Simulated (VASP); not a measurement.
LiCl in VASP 6.6.1, single-point calculation

INCAR

```
GGA = PE
IBRION = -1
LASPH = .TRUE.
BMIX = 0.0001
NSW = 0
EDIFF = 1E-7
ENCUT = 520
IMIX = 1
LREAL = .FALSE.
ISMEAR = -1
NBANDS = 12
SIGMA = 0.02
PREC = Accurate
LCHARG = .FALSE.
NELM = 98
AMIX = 1.5
LWAVE = .FALSE.
ISIF = 2
```

KPOINTS

```
KPOINTS created by Atomic Simulation Environment
0
Gamma
8 8 8
0 0 0
```

POSCAR

```
Li Cl
 1.0000000000000000
    -0.1452419103000000    2.7140671991000000    2.7140671991000000
     2.7140671991000000   -0.1452419103000000    2.7140671991000000
     2.7140671991000000    2.7140671991000000   -0.1452419103000000
 Li  Cl
   1   1
Cartesian
 -0.0252339862859267 -0.0252339862859267 -0.0252339862859267
  1.3459571082609270  1.3459571082609270  1.3459571082609272
```

The recommended PBE PAW datasets give the neutral cell 10 valence electrons.

Command

```
mpirun -np 1 vasp_std
```

OSZICAR

```
N       E                     dE             d eps       ncg     rms          rms(c)
DAV:   1     0.434298480619E+02    0.43430E+02   -0.38023E+03  1560   0.744E+02
DAV:   2    -0.430303641041E+01   -0.47733E+02   -0.45863E+02  1924   0.141E+02
DAV:   3    -0.742974246732E+01   -0.31267E+01   -0.31173E+01  2080   0.380E+01
DAV:   4    -0.752974928719E+01   -0.10001E+00   -0.99980E-01  2340   0.671E+00
DAV:   5    -0.753085211244E+01   -0.11028E-02   -0.11028E-02  2144   0.690E-01    0.232E+00
DAV:   6    -0.812753185530E+01   -0.59668E+00   -0.64641E+00  1740   0.106E+01    0.474E+00
DAV:   7    -0.108155737786E+02   -0.26880E+01   -0.27846E+01  1664   0.224E+01    0.106E+01
DAV:   8    -0.214261563786E+02   -0.10611E+02   -0.12722E+02  1572   0.449E+01    0.300E+01
DAV:   9    -0.686112224638E+02   -0.47185E+02   -0.47122E+02  2216   0.954E+01    0.348E+01
DAV:  10    -0.168773022683E+03   -0.10016E+03   -0.13582E+03  1612   0.162E+02    0.575E+01
DAV:  11    -0.502361087005E+03   -0.33359E+03   -0.47654E+03  2892   0.184E+02    0.924E+02
DAV:  12    -0.137915476354E+04   -0.87679E+03   -0.11958E+04  2452   0.509E+02    0.144E+03
DAV:  13    -0.185516286382E+04   -0.47601E+03   -0.17179E+04  3120   0.394E+02    0.111E+03
DAV:  14    -0.223604779305E+04   -0.38088E+03   -0.19887E+04  2884   0.474E+02    0.955E+02
DAV:  15    -0.265673031159E+04   -0.42068E+03   -0.24065E+04  3100   0.588E+02    0.688E+02
DAV:  16    -0.259988488754E+04    0.56845E+02   -0.21208E+04  2964   0.429E+02    0.553E+02
DAV:  17    -0.301701616189E+04   -0.41713E+03   -0.27379E+04  3076   0.702E+02    0.610E+02
DAV:  18    -0.279014935273E+04    0.22687E+03   -0.21896E+04  3044   0.386E+02    0.648E+02
```

Standard output (part)

```
POSCAR found type information on POSCAR LiCl
 POSCAR found :  2 types and       2 ions
 LDA part: xc-table for (Slater+PW92), standard interpolation
 POSCAR, INCAR and KPOINTS ok, starting setup
 WAVECAR not read
 entering main loop
|     EEEEEEE  RRRRRR   RRRRRR   OOOOOOO  RRRRRR      ###     ###     ###     |
|     E        R     R  R     R  O     O  R     R     ###     ###     ###     |
|     E        R     R  R     R  O     O  R     R     ###     ###     ###     |
|     EEEEE    RRRRRR   RRRRRR   O     O  RRRRRR       #       #       #      |
|     E        R    R   R    R   O     O  R    R      ###     ###     ###     |
|     EEEEEEE  R     R  R     R  OOOOOOO  R     R     ###     ###     ###     |
|     ERROR FEXCP: supplied Exchange-correletion table                        |
|      is too small, maximal index : 4579                                     |
|       ---->  I REFUSE TO CONTINUE WITH THIS SICK JOB ... BYE!!! <----       |
```

VASP stopped with an error.

The fault: mixing far too strong.

The run took about 77 s on one core of a shared host (Intel Xeon Platinum 8488C) and held 0.17 GiB at most.
